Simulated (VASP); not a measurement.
Computed with PBE GGA, VASP's PBE PAW potentials (set 64) (plane waves; VASP 6.6.1). Each cell was relaxed at this level.

Without a dispersion term in the relaxation, distances and binding between the weakly bound layers, chains or molecules are unreliable, and so is what depends on them.

### Question
Which of these has an unstable (imaginary) mode at Γ?
A. BaTiO3, Pm-3m (221)
B. CsPbBr3, Pm-3m (221)
C. GaN, F-43m (216)
D. SnS2, P-3m1 (164)

### Answer
A, BaTiO3, Pm-3m (221). Its optical Γ-point modes are 251i (×3), 169 (×3), 285 (×3), 451 (×3) cm⁻¹.
